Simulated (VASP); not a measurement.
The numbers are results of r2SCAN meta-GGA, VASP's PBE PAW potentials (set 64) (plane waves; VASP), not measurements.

Input for VASP

KPOINTS:
```
K-points
0
gamma
  7 7 4
0 0 0
```

### POSCAR
```
HfS2
1
    1.7984689427    -3.1150393747     0.0000000000
    1.7984689427     3.1150393747     0.0000000000
    0.0000000000     0.0000000000     5.8050236928
Hf S
1 2
Direct
  0.0000000000   0.0000000000   0.0000000000
  0.3333330000   0.6666670000   0.2485033315
  0.6666670000   0.3333330000   0.7514966685
```

INCAR:
```
SIGMA = 0.05   # width (eV)
IBRION = 2   # conjugate gradients
METAGGA = R2SCAN
NSW = 60   # most ionic steps
EDIFFG = -0.02
LMAXMIX = 6   # l cut-off of mixed one-centre charges
LCHARG = .False.
ALGO = Normal   # blocked Davidson
LMIXTAU = .True.
LWAVE = .False.
ENCUT = 400
EDIFF = 1E-6
PREC = Accurate
NELM = 100
SYSTEM = HfS2
ISMEAR = 0   # Gaussian
ISIF = 3   # ions, shape and volume
LASPH = .True.
LREAL = .False.
```

POTCAR, in this order: Hf_pv S (PBE.64 set). Program: vasp_std.

What VASP printed:

### OUTCAR
```
 ion  position               nearest neighbor table
   1  0.000  0.000  0.000-   2 2.53   3 2.53   3 2.53   2 2.53   3 2.53   2 2.53
   2  0.333  0.667  0.249-   1 2.53   1 2.53   1 2.53
   3  0.667  0.333  0.751-   1 2.53   1 2.53   1 2.53
  LATTYP: Found a hexagonal cell.
 ALAT       =     3.5969377036
 C/A-ratio  =     1.6138794083
 Subroutine PRICEL returns:
 Original cell was already a primitive cell.
 Subroutine GETGRP returns: Found 12 space group operations
The static configuration has the point symmetry D_3d.
The dynamic configuration has the point symmetry D_3d.
 Subroutine INISYM returns: Found 12 space group operations
 Subroutine IBZKPT returns following result:
 Found     28 irreducible k-points:

 Following reciprocal coordinates:
            Coordinates               Weight
  0.000000  0.000000  0.000000      1.000000
  0.142857  0.000000  0.000000      6.000000
  0.285714  0.000000  0.000000      6.000000
  0.428571  0.000000  0.000000      6.000000
  0.142857  0.142857  0.000000      6.000000
  0.285714  0.142857  0.000000     12.000000
  0.428571  0.142857  0.000000      6.000000
  0.285714  0.285714  0.000000      6.000000
  0.000000  0.000000  0.250000      2.000000
  0.142857  0.000000  0.250000      6.000000
  0.000000  0.142857  0.250000      6.000000
  0.285714  0.000000  0.250000      6.000000
  0.000000  0.285714  0.250000      6.000000
  0.428571  0.000000  0.250000      6.000000
  0.000000  0.428571  0.250000      6.000000
  0.142857  0.142857  0.250000     12.000000
  0.285714  0.142857  0.250000     12.000000
 -0.142857  0.428571  0.250000     12.000000
  0.428571  0.142857  0.250000     12.000000
  0.285714  0.285714  0.250000     12.000000
  0.000000  0.000000  0.500000      1.000000
  0.142857  0.000000  0.500000      6.000000
...
```

File OSZICAR:
```
...
DAV:  13    -0.666153908423E+02   -0.28675E-05   -0.23441E-08   476   0.156E-03    0.214E-04
DAV:  14    -0.666153907412E+02    0.10110E-06   -0.22866E-09   441   0.423E-04
   3 F= -.66615391E+02 E0= -.66615391E+02  d E =-.985569E-02
       N       E                     dE             d eps       ncg     rms          rms(c)
DAV:   1    -0.666207924545E+02   -0.54016E-02   -0.37788E-01   840   0.382E+00    0.558E-01
DAV:   2    -0.666208027224E+02   -0.10268E-04   -0.18092E-02  1106   0.933E-01    0.467E-01
DAV:   3    -0.666207397468E+02    0.62976E-04   -0.49850E-04  1057   0.179E-01    0.282E-01
DAV:   4    -0.666205330240E+02    0.20672E-03   -0.55413E-04  1044   0.180E-01    0.843E-02
DAV:   5    -0.666204450921E+02    0.87932E-04   -0.10294E-04  1181   0.801E-02    0.549E-02
DAV:   6    -0.666205322766E+02   -0.87185E-04   -0.40126E-05   945   0.609E-02    0.185E-02
DAV:   7    -0.666204281158E+02    0.10416E-03   -0.32722E-05   882   0.580E-02    0.691E-03
DAV:   8    -0.666204726852E+02   -0.44569E-04   -0.42676E-06   861   0.223E-02    0.451E-03
DAV:   9    -0.666204492672E+02    0.23418E-04   -0.14366E-06   595   0.119E-02    0.178E-03
DAV:  10    -0.666204663881E+02   -0.17121E-04   -0.68736E-07   455   0.777E-03    0.140E-03
DAV:  11    -0.666204645910E+02    0.17971E-05   -0.82371E-08   441   0.242E-03    0.724E-04
DAV:  12    -0.666204687382E+02   -0.41472E-05   -0.57833E-08   441   0.230E-03    0.481E-04
DAV:  13    -0.666204674063E+02    0.13319E-05   -0.12999E-08   441   0.106E-03    0.379E-04
DAV:  14    -0.666204675614E+02   -0.15508E-06   -0.16336E-09   441   0.337E-04
   4 F= -.66620468E+02 E0= -.66620468E+02  d E =-.507682E-02
       N       E                     dE             d eps       ncg     rms          rms(c)
DAV:   1    -0.666235031058E+02   -0.30357E-02   -0.91687E-01   840   0.594E+00    0.883E-01
DAV:   2    -0.666238116728E+02   -0.30857E-03   -0.43886E-02  1085   0.145E+00    0.726E-01
DAV:   3    -0.666236791036E+02    0.13257E-03   -0.11983E-03  1078   0.279E-01    0.439E-01
DAV:   4    -0.666231538700E+02    0.52523E-03   -0.13344E-03  1043   0.279E-01    0.132E-01
DAV:   5    -0.666229856692E+02    0.16820E-03   -0.25681E-04  1202   0.127E-01    0.848E-02
DAV:   6    -0.666231093259E+02   -0.12366E-03   -0.10170E-04   952   0.973E-02    0.298E-02
DAV:   7    -0.666229625846E+02    0.14674E-03   -0.79924E-05   868   0.903E-02    0.108E-02
DAV:   8    -0.666230361253E+02   -0.73541E-04   -0.10409E-05   861   0.346E-02    0.706E-03
DAV:   9    -0.666229982342E+02    0.37891E-04   -0.36575E-06   882   0.185E-02    0.255E-03
DAV:  10    -0.666230248938E+02   -0.26660E-04   -0.16188E-06   623   0.123E-02    0.227E-03
DAV:  11    -0.666230221274E+02    0.27664E-05   -0.19213E-07   441   0.385E-03    0.897E-04
DAV:  12    -0.666230275350E+02   -0.54076E-05   -0.11914E-07   441   0.335E-03    0.783E-04
DAV:  13    -0.666230263654E+02    0.11695E-05   -0.25022E-08   441   0.147E-03    0.587E-04
DAV:  14    -0.666230262709E+02    0.94561E-07   -0.31306E-09   441   0.486E-04
   5 F= -.66623026E+02 E0= -.66623026E+02  d E =-.763553E-02
       N       E                     dE             d eps       ncg     rms          rms(c)
DAV:   1    -0.666334897850E+02   -0.10463E-01   -0.87588E-01   840   0.602E+00    0.781E-01
DAV:   2    -0.666289171960E+02    0.45726E-02   -0.37927E-02   854   0.150E+00    0.617E-01
DAV:   3    -0.666278918888E+02    0.10253E-02   -0.30594E-03  1088   0.379E-01    0.343E-01
DAV:   4    -0.666272235031E+02    0.66839E-03   -0.13000E-03  1022   0.233E-01    0.116E-01
DAV:   5    -0.666271732421E+02    0.50261E-04   -0.38702E-04  1085   0.138E-01    0.685E-02
DAV:   6    -0.666271060702E+02    0.67172E-04   -0.15762E-04   903   0.120E-01    0.384E-02
DAV:   7    -0.666271734926E+02   -0.67422E-04   -0.68542E-05   875   0.787E-02    0.214E-02
DAV:   8    -0.666271727018E+02    0.79081E-06   -0.24160E-06  1034   0.149E-02
   6 F= -.66627173E+02 E0= -.66627173E+02  d E =-.414643E-02
       N       E                     dE             d eps       ncg     rms          rms(c)
DAV:   1    -0.666766657442E+02   -0.49492E-01   -0.65627E+00   840   0.165E+01    0.227E+00
DAV:   2    -0.666463327381E+02    0.30333E-01   -0.28856E-01   840   0.409E+00    0.176E+00
DAV:   3    -0.666388071036E+02    0.75256E-02   -0.21569E-02  1096   0.101E+00    0.103E+00
DAV:   4    -0.666332006388E+02    0.56065E-02   -0.10119E-02  1022   0.631E-01    0.341E-01
DAV:   5    -0.666327407234E+02    0.45992E-03   -0.36403E-03  1085   0.417E-01    0.177E-01
DAV:   6    -0.666322549968E+02    0.48573E-03   -0.13577E-03   896   0.349E-01    0.115E-01
DAV:   7    -0.666328264580E+02   -0.57146E-03   -0.62263E-04   875   0.236E-01    0.700E-02
DAV:   8    -0.666328194352E+02    0.70228E-05   -0.23674E-05  1190   0.442E-02    0.384E-02
DAV:   9    -0.666328269581E+02   -0.75229E-05   -0.11602E-05   918   0.353E-02    0.140E-02
DAV:  10    -0.666328124002E+02    0.14558E-04   -0.16403E-05   854   0.432E-02    0.642E-03
DAV:  11    -0.666328302047E+02   -0.17804E-04   -0.51270E-06   868   0.276E-02    0.546E-03
DAV:  12    -0.666328298641E+02    0.34052E-06   -0.19552E-07   455   0.435E-03
   7 F= -.66632830E+02 E0= -.66632830E+02  d E =-.980359E-02
       N       E                     dE             d eps       ncg     rms          rms(c)
DAV:   1    -0.666377939999E+02   -0.49638E-02   -0.62953E-01   840   0.507E+00    0.651E-01
DAV:   2    -0.666343787067E+02    0.34153E-02   -0.27189E-02   854   0.126E+00    0.525E-01
DAV:   3    -0.666337155013E+02    0.66321E-03   -0.22860E-03  1088   0.328E-01    0.290E-01
DAV:   4    -0.666332095914E+02    0.50591E-03   -0.91885E-04  1008   0.192E-01    0.101E-01
DAV:   5    -0.666331683524E+02    0.41239E-04   -0.31535E-04  1085   0.124E-01    0.566E-02
DAV:   6    -0.666331009684E+02    0.67384E-04   -0.11907E-04   889   0.107E-01    0.344E-02
DAV:   7    -0.666331665949E+02   -0.65626E-04   -0.48158E-05   868   0.677E-02    0.208E-02
DAV:   8    -0.666331665090E+02    0.85885E-07   -0.17253E-06   931   0.110E-02
   8 F= -.66633167E+02 E0= -.66633167E+02  d E =-.101402E-01
       N       E                     dE             d eps       ncg     rms          rms(c)
DAV:   1    -0.666713659985E+02   -0.38199E-01   -0.16959E+00   938   0.964E+00    0.354E+00
DAV:   2    -0.666391232560E+02    0.32243E-01   -0.79616E-02   938   0.220E+00    0.949E-01
DAV:   3    -0.666281964275E+02    0.10927E-01   -0.20756E-02  1009   0.953E-01    0.488E-01
DAV:   4    -0.666258064208E+02    0.23900E-02   -0.58932E-03  1126   0.562E-01    0.512E-01
DAV:   5    -0.666256521445E+02    0.15428E-03   -0.41674E-04  1064   0.189E-01    0.362E-01
DAV:   6    -0.666254949423E+02    0.15720E-03   -0.84816E-04   896   0.295E-01    0.273E-02
DAV:   7    -0.666256797570E+02   -0.18481E-03   -0.67365E-04   854   0.244E-01    0.492E-02
DAV:   8    -0.666257232227E+02   -0.43466E-04   -0.12816E-05  1176   0.325E-02    0.501E-02
DAV:   9    -0.666257240486E+02   -0.82593E-06   -0.33817E-06   882   0.145E-02
   9 F= -.66625724E+02 E0= -.66625724E+02  d E =0.744246E-02
       N       E                     dE             d eps       ncg     rms          rms(c)
DAV:   1    -0.666629224239E+02   -0.37199E-01   -0.10458E+00   931   0.761E+00    0.270E+00
DAV:   2    -0.666419541874E+02    0.20968E-01   -0.47868E-02   938   0.171E+00    0.743E-01
DAV:   3    -0.666353191580E+02    0.66350E-02   -0.13177E-02   987   0.769E-01    0.400E-01
DAV:   4    -0.666337793026E+02    0.15399E-02   -0.33113E-03  1119   0.427E-01    0.435E-01
DAV:   5    -0.666338607124E+02   -0.81410E-04   -0.25467E-04  1064   0.147E-01    0.296E-01
DAV:   6    -0.666331582666E+02    0.70245E-03   -0.60126E-04   896   0.253E-01    0.229E-02
DAV:   7    -0.666338101334E+02   -0.65187E-03   -0.45474E-04   854   0.206E-01    0.382E-02
DAV:   8    -0.666338091525E+02    0.98090E-06   -0.72779E-06  1169   0.238E-02
  10 F= -.66633809E+02 E0= -.66633809E+02  d E =-.642643E-03
```

**OUTCAR**
```
------------------------ aborting loop because EDIFF is reached ----------------------------------------
  FORCE on cell =-STRESS in cart. coord.  units (eV):
  Direction    XX          YY          ZZ          XY          YZ          ZX
  --------------------------------------------------------------------------------------
  Total       -0.0125027     -0.0125027      0.0181832      0.0000000     -0.0000000      0.0000000
  in kB       -0.2862175     -0.2862175      0.4162580      0.0000000     -0.0000000      0.0000000
  external PRESSURE =      -0.0520590 kB  Pullay stress =       0.0000000 kB
  volume of cell :       69.99
      direct lattice vectors                 reciprocal lattice vectors
     1.820136550 -3.152568764 -0.000000000     0.274704664 -0.158600823 -0.000000000
     1.820136550  3.152568764  0.000000000     0.274704664  0.158600823  0.000000000
    -0.000000000 -0.000000000  6.098461401     0.000000000 -0.000000000  0.163975786
 POSITION                                       TOTAL-FORCE (eV/Angst)
 -----------------------------------------------------------------------------------
     -0.00000     -0.00000      6.09846         0.000000      0.000000     -0.000000
      1.82014      1.05086      1.42875        -0.000000     -0.000000     -0.001674
      1.82014     -1.05086      4.66971         0.000000      0.000000      0.001674
 -----------------------------------------------------------------------------------
    total drift:                               -0.000000     -0.000000      0.000000
  FREE ENERGIE OF THE ION-ELECTRON SYSTEM (eV)
  ---------------------------------------------------
  free  energy   TOTEN  =       -66.6338091525 eV

  energy  without entropy=      -66.6338091525  energy(sigma->0) =      -66.63380915

 reached required accuracy - stopping structural energy minimisation
```
(Selected blocks of OUTCAR.)

**CONTCAR**
```
HfS2
   1.00000000000000
     1.8201365500626547   -3.1525687641384472   -0.0000000000000001
     1.8201365500626547    3.1525687641384472    0.0000000000000001
    -0.0000000000000000   -0.0000000000000001    6.0984614014925738
  Hf              S
     1     2
Direct
     0.0000000000000000    0.0000000000000000    1.0000000000000000
     0.3333330000000032    0.6666669999999968    0.2342809408772183
     0.6666669999999968    0.3333330000000032    0.7657190591227815
```

Energy and stress use the plane-wave basis of the starting cell.

The compound is HfS2 in the 1T layered structure. This run relaxes it. Symmetry was kept, so distortions that lower it aren't found. The start is the result of an earlier pass.
